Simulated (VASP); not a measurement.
Here is the system:

```yaml
crystal:
  lattice:
    - [4.08036, 0.00000, 0.00000]
    - [0.00000, 4.08036, 0.00000]
    - [0.00000, 0.00000, 4.08036]
  atoms:
    - { symbol: Tl, position: [0.00000, 0.00000, 0.00000] }
    - { symbol: Br, position: [0.50000, 0.50000, 0.50000] }
```

All values below come from PBE GGA with D4 dispersion, VASP's PBE PAW potentials (set 64) (plane waves; VASP). Run with 520 eV cut-off, 7×7×7 Γ-centred mesh, Gaussian smearing of 0.050 eV, potentials Tl_d Br.

### Question
Give the stress tensor in GPa (positive for a compressed cell).

### Answer

```
7.76  0.00  0.00
0.00  7.76  0.00
0.00  0.00  7.76
```
The pressure is its mean diagonal, 7.76 GPa.

The compound is TlBr in the CsCl type structure. This cell is one point of a volume scan, at 1.06 of the reference volume.
